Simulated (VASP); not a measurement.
These are PBE GGA with spin-orbit coupling, VASP's PBE PAW potentials (set 64) (plane waves; VASP 6.6.1) values and carry that method's errors.

VASP ran on this input.

File POSCAR:
```
Cd3HgTe4
1
    6.6222986602     0.0000000000     0.0000000000
    0.0000000000     6.6222986602     0.0000000000
    0.0000000000     0.0000000000     6.6222986602
Hg Te Cd
1 4 3
Direct
  0.0000000000   0.0000000000   0.0000000000
  0.2507478297   0.2507478297   0.2507478297
  0.7492521703   0.7492521703   0.2507478297
  0.7492521703   0.2507478297   0.7492521703
  0.2507478297   0.7492521703   0.7492521703
  0.5000000000   0.5000000000   0.0000000000
  0.5000000000   0.0000000000   0.5000000000
  0.0000000000   0.5000000000   0.5000000000
```

File KPOINTS:
```
Automatic mesh
0
Gamma
4 4 4
0 0 0
```

INCAR:
```
# general
SYSTEM     = Cd3HgTe4
PREC       = Accurate
ENCUT      = 400
LREAL      = .FALSE.   # projection in real space or not
LASPH      = .TRUE.

# electronic loop
EDIFF      = 1E-6
NELM       = 100
ALGO       = Normal   # blocked Davidson
LMAXMIX    = 6   # l cut-off of mixed one-centre charges

# smearing
ISMEAR     = 0
SIGMA      = 0.05

# functional
GGA        = PE
GGA_COMPAT = .FALSE.

# spin
MAGMOM     = 24*0
LSORBIT    = .TRUE.

# output
LWAVE      = .TRUE.
LCHARG     = .FALSE.
```

POTCAR, in this order: Hg Te Cd (PBE.64 set). Program: vasp_ncl.

The run wrote:

File OUTCAR:
```
 ion  position               nearest neighbor table
   1  0.000  0.000  0.000-   2 2.88   3 2.88   4 2.88   5 2.88
   2  0.251  0.251  0.251-   6 2.86   7 2.86   8 2.86   1 2.88
   3  0.749  0.749  0.251-   6 2.86   7 2.86   8 2.86   1 2.88
   4  0.749  0.251  0.749-   6 2.86   7 2.86   8 2.86   1 2.88
   5  0.251  0.749  0.749-   6 2.86   7 2.86   8 2.86   1 2.88
   6  0.500  0.500  0.000-   2 2.86   3 2.86   4 2.86   5 2.86
   7  0.500  0.000  0.500-   2 2.86   3 2.86   4 2.86   5 2.86
   8  0.000  0.500  0.500-   2 2.86   3 2.86   4 2.86   5 2.86
  LATTYP: Found a simple cubic cell.
 ALAT       =     6.6222986602
 Subroutine PRICEL returns:
 Original cell was already a primitive cell.
 Subroutine GETGRP returns: Found 24 space group operations
The static configuration has the point symmetry T_d .
The dynamic configuration has the point symmetry T_d .
The overall configuration has the point symmetry T_d .
 Subroutine INISYM returns: Found 24 space group operations
 Subroutine IBZKPT returns following result:
 Found     11 irreducible k-points:

 Following reciprocal coordinates:
            Coordinates               Weight
  0.000000  0.000000  0.000000      1.000000
  0.250000  0.000000  0.000000      6.000000
  0.500000  0.000000  0.000000      3.000000
  0.250000  0.250000  0.000000     12.000000
  0.500000  0.250000  0.000000     12.000000
  0.500000  0.500000  0.000000      3.000000
  0.250000  0.250000  0.250000      4.000000
 -0.250000 -0.250000 -0.250000      4.000000
  0.500000  0.250000  0.250000     12.000000
  0.500000  0.500000  0.250000      6.000000
  0.500000  0.500000  0.500000      1.000000
   k-points           NKPTS =     11   k-points in BZ     NKDIM =     11   number of bands    NBANDS=     86
   number of dos      NEDOS =    301   number of ions     NIONS =      8
   total plane-waves  NPLWV = 110592
   dimension x,y,z NGX =    48 NGY =   48 NGZ =   48
   dimension x,y,z NGXF=    96 NGYF=   96 NGZF=   96
   ions per type =               1   4   3
   PREC   = accura    normal or accurate (medium, high low for compatibility)
   ISTART =      0    job   : 0-new  1-cont  2-samecut
   ICHARG =      2    charge: 1-file 2-atom 10-const
   ISPIN  =      1    spin polarized calculation?
   LNONCOLLINEAR =      T non collinear calculations
   LSORBIT =      T    spin-orbit coupling
   INIWAV =      1    electr: 0-lowe 1-rand  2-diag
   ENCUT  =  400.0 eV  29.40 Ry    5.42 a.u.  10.80 10.80 10.80*2*pi/ulx,y,z
   NELM   =    100;   NELMIN=  2; NELMDL= -5     # of ELM steps
   EDIFF  = 0.1E-05   stopping-criterion for ELM
   LREAL  =      F    real-space projection
   NLSPLINE    = F    spline interpolate recip. space projectors
   LMAXMIX     =    6 max onsite mixed and CHGCAR
   VOSKOWN=      0    Vosko Wilk Nusair interpolation
   EDIFFG = 0.1E-04   stopping-criterion for IOM
   NSW    =      0    number of steps for IOM
   NBLOCK =      1;   KBLOCK =      1    inner block; outer block
   IBRION =     -1    ionic relax: 0-MD 1-quasi-New 2-CG
   NFREE  =      0    steps in history (QN), initial steepest desc. (CG)
   ISIF   =      2    stress and relaxation
   ISYM   =      2    0-nonsym 1-usesym 2-fastsym
   TEIN   =    0.0    initial temperature
   TEBEG  =    0.0;   TEEND  =   0.0 temperature during run
   SMASS  =  -3.00    Nose mass-parameter (am)
   PSTRESS=    0.0 pullay stress
   NELECT =      72.0000    total number of electrons
   EFERMI =   0.00;   METHOD = LEGACY
   ISMEAR =     0;   SIGMA  =   0.05  broadening in eV -4-tet -1-fermi 0-gaus
   IALGO  =     38    algorithm
   LDIAG  =      T    sub-space diagonalisation (order eigenvalues)
   IMIX   =      4    mixing-type and parameters
     AMIX     =   0.40;   BMIX     =  1.00
     AMIX_MAG =   1.60;   BMIX_MAG =  1.00
     AMIN     =   0.10
   GGA     = PE    functional components
...
```

File OSZICAR:
```
       N       E                     dE             d eps       ncg     rms          rms(c)
DAV:   1     0.421983804016E+03    0.42198E+03   -0.27481E+04  1892   0.118E+03
DAV:   2     0.705030668191E+01   -0.41493E+03   -0.40191E+03  2136   0.306E+02
DAV:   3    -0.192219785539E+02   -0.26272E+02   -0.26042E+02  2150   0.771E+01
DAV:   4    -0.197270895831E+02   -0.50511E+00   -0.50403E+00  2140   0.937E+00
DAV:   5    -0.197355194462E+02   -0.84299E-02   -0.84258E-02  2134   0.130E+00    0.132E+01
DAV:   6    -0.188551910197E+02    0.88033E+00   -0.21210E+00  2052   0.112E+01    0.100E+01
DAV:   7    -0.188259191549E+02    0.29272E-01   -0.71523E-01  2030   0.321E+00    0.549E+00
DAV:   8    -0.188294160342E+02   -0.34969E-02   -0.40686E-02  2098   0.129E+00    0.155E+00
DAV:   9    -0.188266003501E+02    0.28157E-02   -0.80483E-03  2000   0.501E-01    0.717E-01
DAV:  10    -0.188271236770E+02   -0.52333E-03   -0.37582E-03  2018   0.293E-01    0.169E-01
DAV:  11    -0.188272120559E+02   -0.88379E-04   -0.13501E-04  2164   0.690E-02    0.554E-02
DAV:  12    -0.188272735357E+02   -0.61480E-04   -0.64402E-05  2004   0.468E-02    0.197E-02
DAV:  13    -0.188272954859E+02   -0.21950E-04   -0.18994E-05  2018   0.238E-02    0.104E-02
DAV:  14    -0.188273035091E+02   -0.80232E-05   -0.76034E-06  1720   0.108E-02    0.440E-03
DAV:  15    -0.188273046897E+02   -0.11806E-05   -0.16223E-06  1434   0.483E-03    0.205E-03
DAV:  16    -0.188273049047E+02   -0.21499E-06   -0.41259E-07  1176   0.245E-03
   1 F= -.18827305E+02 E0= -.18826839E+02  d E =-.931605E-03  mag=     0.0000    -0.0000     0.0000
```

OUTCAR:
```
------------------------ aborting loop because EDIFF is reached ----------------------------------------
  FORCE on cell =-STRESS in cart. coord.  units (eV):
  Direction    XX          YY          ZZ          XY          YZ          ZX
  --------------------------------------------------------------------------------------
  Total       -0.0654057     -0.0654057     -0.0654057     -0.0000000     -0.0000000      0.0000000
  in kB       -0.3608275     -0.3608275     -0.3608275     -0.0000000     -0.0000000      0.0000000
  external PRESSURE =      -0.3608275 kB  Pullay stress =       0.0000000 kB
  volume of cell :      290.42
      direct lattice vectors                 reciprocal lattice vectors
     6.622298660  0.000000000  0.000000000     0.151004968  0.000000000  0.000000000
     0.000000000  6.622298660  0.000000000     0.000000000  0.151004968  0.000000000
     0.000000000  0.000000000  6.622298660     0.000000000  0.000000000  0.151004968
 POSITION                                       TOTAL-FORCE (eV/Angst)
 -----------------------------------------------------------------------------------
      0.00000      0.00000      0.00000         0.000000     -0.000000     -0.000000
      1.66053      1.66053      1.66053        -0.010011     -0.010011     -0.010011
      4.96177      4.96177      1.66053         0.010011      0.010011     -0.010011
      4.96177      1.66053      4.96177         0.010011     -0.010011      0.010011
      1.66053      4.96177      4.96177        -0.010011      0.010011      0.010011
      3.31115      3.31115      0.00000        -0.000000     -0.000000     -0.000000
      3.31115      0.00000      3.31115         0.000000      0.000000      0.000000
      0.00000      3.31115      3.31115         0.000000      0.000000     -0.000000
 -----------------------------------------------------------------------------------
    total drift:                               -0.000000     -0.000000     -0.000000
  FREE ENERGIE OF THE ION-ELECTRON SYSTEM (eV)
  ---------------------------------------------------
  free  energy   TOTEN  =       -18.8273049047 eV

  energy  without entropy=      -18.8263732995  energy(sigma->0) =      -18.82683910

 Ion:    1  E_soc:     -0.5712301

 Ion:    2  E_soc:     -0.2065612

 Ion:    3  E_soc:     -0.2065612

 Ion:    4  E_soc:     -0.2065612

 Ion:    5  E_soc:     -0.2065612

 Ion:    6  E_soc:     -0.0592124

 Ion:    7  E_soc:     -0.0592124

 Ion:    8  E_soc:     -0.0592124
```
(Selected blocks of OUTCAR.)
